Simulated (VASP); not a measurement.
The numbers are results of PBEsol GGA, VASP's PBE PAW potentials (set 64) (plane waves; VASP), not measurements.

Gaps are without spin-orbit coupling. LiNbO3 is here in its high-temperature paraelectric structure, relaxed with the symmetry held; its ground state is the ferroelectric R3c phase. Cd2TeSe is an ordered model of the Cd(Te,Se) alloy.

Q: Order these relaxed crystals by band gap, smallest first: GaS, P6_3/mmc (194); Cd2TeSe, P-4m2 (115); Li2O, Fm-3m (225); LiNbO3, R-3c (167).

A: Cd2TeSe, P-4m2 (115) (0.41 eV), GaS, P6_3/mmc (194) (1.75 eV), LiNbO3, R-3c (167) (2.54 eV), Li2O, Fm-3m (225) (4.86 eV)
